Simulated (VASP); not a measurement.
Input for VASP

### KPOINTS
```
Automatic mesh
0
Gamma
4 4 4
0 0 0
```

**POSCAR**
```
SrSe
4.4123460
  0.0000000000   0.7071068316   0.7071068316
  0.7071068316   0.0000000000   0.7071068316
  0.7071068316   0.7071068316   0.0000000000
Sr Se
1 1
Cart
  0.0000000000   0.0000000000   0.0000000000
  0.7071068316   0.7071068316   0.7071068316
```

### INCAR
```
# general
SYSTEM = SrSe
PREC   = Normal
ENCUT  = 500
LREAL  = .FALSE.
LASPH  = .TRUE.

# electronic loop
EDIFF  = 1E-8
NELM   = 100
ALGO   = Normal

# smearing
ISMEAR = 0
SIGMA  = 0.01

# functional
GGA    = PE

# output
LWAVE  = .TRUE.
LCHARG = .FALSE.
```

POTCAR, in this order: Sr_sv_GW Se_GW (PBE.64 set). Program: vasp_std.

Translate this PBE calculation to the unnamed code.

One equivalent input (not run):
Unnamed-code input:
```yaml
crystal:
  lattice:
    - [0.0000000, 3.1200000, 3.1200000]
    - [3.1200000, 0.0000000, 3.1200000]
    - [3.1200000, 3.1200000, 0.0000000]
  atoms:
    - { symbol: Sr, position: [0.0000000, 0.0000000, 0.0000000] }
    - { symbol: Se, position: [0.5000000, 0.5000000, 0.5000000] }
kpoints:
  mp_grid: { grid: [4, 4, 4] }
hamiltonian:
  xc: pbe
  pseudopotentials: { kind: paw }
scf:
  occupations: { method: gaussian, width: 0.01 }
  max_iter: 100
output: { forces: true, stress: true, eigenvalues: true }
```
Limits of the translation: each code has its own PAW files, so the cut-off isn't converted (ENCUT is set for VASP's; basis.ecutwfc is left out, and the unnamed code then takes the one that its files recommend); the unnamed code stops its SCF on the density residual and VASP on the energy change (EDIFF).

The compound is SrSe in the rock salt structure. The cell was not relaxed at this level. The k-mesh is coarse (spacing up to 0.44 per Å, 2π included), so the numbers may not be converged in it.
